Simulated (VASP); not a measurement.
# LiSiP (Cmmm) in VASP: reference runs

Reference runs on LiSiP: the cell as given.

Program: VASP 6.6.1. These are calculated values, not measurements. Logs are shortened: lines on timing, memory, paths and dates and some standing lists are left out, and cuts for length are marked.

**1. Starting point**

The structure is orthorhombic, space group Cmmm (No. 65). Conventional cell: a = 4.058 Å, b = 4.320 Å, c = 5.445 Å, α = 90.00°, β = 90.00°, γ = 90.00°. Li (site symmetry mmm) is surrounded by 2 Si at 2.72 Å and 4 Li at 2.96 Å. Around Si (site symmetry mmm) lie 4 P at 2.03 to 2.16 Å. P (site symmetry mmm) has 4 Si at 2.03 to 2.16 Å as nearest neighbours.

The cell was built by a generator and needn't be a form met in nature.

**2. Single point, PBE**

File INCAR:

```
SYSTEM = LiSiP
PREC = Accurate
ENCUT = 520
EDIFF = 1E-7
ISMEAR = -1
SIGMA = 0.05
LREAL = .False.
LASPH = .True.
NELM = 100
ALGO = Normal
ISIF = 2
LWAVE = .False.
LCHARG = .False.
GGA = PE
NBANDS = 13
```

File KPOINTS:

```
Automatic mesh
0
Gamma
  9 9 5
  0 0 0
```

File POSCAR:

```
LiSiP
1.0
    2.0288322600     -2.1599019800      0.0000000000
    2.0288322600      2.1599019800      0.0000000000
    0.0000000000      0.0000000000      5.4450453500
Li Si P
1 1 1
Direct
    0.5000000000      0.5000000000      0.5000000000
    0.5000000000      0.5000000000      0.0000000000
    0.0000000000      0.0000000000      0.0000000000
```

Potentials or basis: VASP PAW PBE potentials, release 64 (Li_sv, Si, P).

Launch:

```sh
> cat potpaw_PBE.64/Li_sv/POTCAR potpaw_PBE.64/Si/POTCAR potpaw_PBE.64/P/POTCAR > POTCAR
> mpirun -np 1 vasp_std > vasp.out
```

OUTCAR:

```text
SYSTEM = LiSiP
   PREC = Accurate
   ENCUT = 520
   EDIFF = 1E-7
   ISMEAR = -1
   LREAL = .False.
   LASPH = .True.
   NELM = 100
   ISIF = 2
   GGA = PE

 ion  position               nearest neighbor table
   1  0.500  0.500  0.500-   2 2.72   2 2.72
   2  0.500  0.500  0.000-   3 2.03   3 2.03   3 2.16   3 2.16   1 2.72   1 2.72
   3  0.000  0.000  0.000-   2 2.03   2 2.03   2 2.16   2 2.16

  LATTYP: Found a base centered orthorhombic cell.
 ALAT       =     4.0576645200
 B/A-ratio  =     1.0646035272
 C/A-ratio  =     1.3419161005

  Lattice vectors:

 A1 = (   2.0288322600,  -2.1599019800,   0.0000000000)
 A2 = (   2.0288322600,   2.1599019800,   0.0000000000)
 A3 = (   0.0000000000,   0.0000000000,   5.4450453500)

Analysis of symmetry for initial positions (statically):
=====================================================================
 Subroutine PRICEL returns:
 Original cell was already a primitive cell.

 Routine SETGRP: Setting up the symmetry group for a
 base centered orthorhombic supercell.

 Subroutine GETGRP returns: Found  8 space group operations
 (whereof  8 operations were pure point group operations)
 out of a pool of  8 trial point group operations.

The static configuration has the point symmetry D_2h.

Analysis of symmetry for dynamics (positions and initial velocities):
=====================================================================
 Subroutine PRICEL returns:
 Original cell was already a primitive cell.

 Routine SETGRP: Setting up the symmetry group for a
 base centered orthorhombic supercell.

 Subroutine GETGRP returns: Found  8 space group operations
 (whereof  8 operations were pure point group operations)
 out of a pool of  8 trial point group operations.

The dynamic configuration has the point symmetry D_2h.

 Subroutine INISYM returns: Found  8 space group operations
 (whereof  8 operations are pure point group operations),
 and found     1 'primitive' translations

----------------------------------------------------------------------------------------

                                     Primitive cell

  volume of cell :      47.7212

  direct lattice vectors                    reciprocal lattice vectors
     2.028832260 -2.159901980  0.000000000     0.246447185 -0.231491987  0.000000000
     2.028832260  2.159901980  0.000000000     0.246447185  0.231491987  0.000000000
     0.000000000  0.000000000  5.445045350     0.000000000  0.000000000  0.183653200

[... 91 lines left out ...]
   ISIF   =      2    stress and relaxation
   ISYM   =      2    0-nonsym 1-usesym 2-fastsym
   POTIM  = 0.5000    time-step for ionic-motion
   TEBEG  =    0.0;   TEEND  =   0.0 temperature during run
   PSTRESS=    0.0 pullay stress
   NELECT =      12.0000    total number of electrons
   NUPDOWN=      -1.0000    fix difference up-down
   EMIN   =  10.00;   EMAX   =-10.00  energy-range for DOS
   EFERMI =   0.00;   METHOD = LEGACY
   ISMEAR =    -1;   SIGMA  =   0.05  broadening in eV -4-tet -1-fermi 0-gaus
   EFERMI_NEDOS =   21; number of points for ismear=-14 and -15
   IALGO  =     38    algorithm
   IMIX   =      4    mixing-type and parameters
     AMIX     =   0.40;   BMIX     =  1.00
     AMIX_MAG =   1.60;   BMIX_MAG =  1.00
  volume/ion in A,a.u.               =      15.91       107.35
  Fermi-wavevector in a.u.,A,eV,Ry     =   1.033312  1.952676 14.527391  1.067733
  Thomas-Fermi vector in A             =   2.167552
   LORBIT       =      0    0 simple, 1 ext, 2 COOP (PROOUT), +10 PAW based schemes
   GGA     = PE    functional components
   LHFCALC =     F    Hartree Fock is set to
   AEXX    =    0.0000 exact exchange contribution
   IVDW    =     0    specifies the selected vdW correction
   LEPSILON=     F    determine dielectric tensor
   LRPA    =     F    only Hartree local field effects (RPA)
 non-spin polarized calculation
  energy-cutoff  :      520.00
  volume of cell :       47.72
 maximum number of plane-waves:      1302
 NGX is ok and might be reduce to    24
   NGX = 11   NGY = 11   NGZ = 21

 number of electron      12.0000002 magnetization

 Free energy of the ion-electron system (eV)
  ---------------------------------------------------
  ext. energy  EPLUGINS =         0.00000000
  ---------------------------------------------------
  free energy    TOTEN  =       -10.47554456 eV

  energy without entropy =      -10.46436349  energy(sigma->0) =      -10.46995402

 E-fermi :   6.4367     XC(G=0):  -9.3517

 val. band max:        6.4182089007   @ k =  -0.3333   0.1111   0.2000
 cond. band min:       6.4578289329   @ k =   0.0000   0.0000   0.4000
 fundamental gap:      0.0396200321
 Fermi energy:         6.4366977566

 k-point     1 :       0.0000    0.0000    0.0000
  band No.  band energies     occupation
      1     -40.9187      2.00000
      2      -9.9760      2.00000
      3      -0.3318      2.00000
      4       3.0065      2.00000
      5       4.2584      2.00000
      6       4.4782      2.00000
      7       7.5725      0.00000
      8       8.9226      0.00000
      9      11.9065      0.00000
     10      14.8313      0.00000
     11      15.2551      0.00000
     12      15.3312      0.00000
     13      15.8256      0.00000
[... 354 lines left out ...]
  band No.  band energies     occupation
      1     -40.9027      2.00000
      2      -4.1259      2.00000
      3      -2.2556      2.00000
      4      -2.2524      2.00000
      5       1.1561      2.00000
      6       5.3888      2.00000
      7       6.5038      0.41440
      8       9.0183      0.00000
      9       9.7825      0.00000
     10       9.8240      0.00000
     11      10.5430      0.00000
     12      12.5614      0.00000
     13      14.8590      0.00000

 [... further k-points ...]
[... 5 lines left out ...]
  --------------------------------------------------------------------------------------
  -------------------------------------------------------------------------------------
  Total       19.0236655     11.3675150     -0.9216115      0.0000000      0.0000000      0.0000000
  in kB      638.6943906    381.6492719    -30.9418875      0.0000000      0.0000000      0.0000000
  external PRESSURE =     329.8005917 kB  Pullay stress =       0.0000000 kB

 VOLUME and BASIS-vectors are now :
 -----------------------------------------------------------------------------
  energy-cutoff  :      520.00
  volume of cell :       47.72
      direct lattice vectors                 reciprocal lattice vectors
     2.028832260 -2.159901980  0.000000000     0.246447185 -0.231491987  0.000000000
     2.028832260  2.159901980  0.000000000     0.246447185  0.231491987  0.000000000
     0.000000000  0.000000000  5.445045350     0.000000000  0.000000000  0.183653200

 POSITION                                       TOTAL-FORCE (eV/Angst)
 -----------------------------------------------------------------------------------
      2.02883      0.00000      2.72252         0.000000      0.000000      0.000000
      2.02883      0.00000      0.00000        -0.000000     -0.000000      0.000000
      0.00000      0.00000      0.00000         0.000000      0.000000      0.000000
 -----------------------------------------------------------------------------------
    total drift:                                0.000000      0.000000     -0.000000

  FREE ENERGIE OF THE ION-ELECTRON SYSTEM (eV)
  ---------------------------------------------------
  free  energy   TOTEN  =       -10.4755445558 eV

  energy  without entropy=      -10.4643634888  energy(sigma->0) =      -10.46995402
```

It took 24 s on 1 thread of AMD EPYC 9R14 (Zen 4), shared host; peak memory 0.15 GiB.

Results:

```
Free energy            : -10.4755 eV
Band gap on the k mesh : none (metal or under the smearing width)
```

Caveat: the cutoff is under 1.25 times the usual one of these potentials, so pressure, stress and relaxed cells hold a basis-set (Pulay) error; the pressure on the cell as given is tens of GPa.
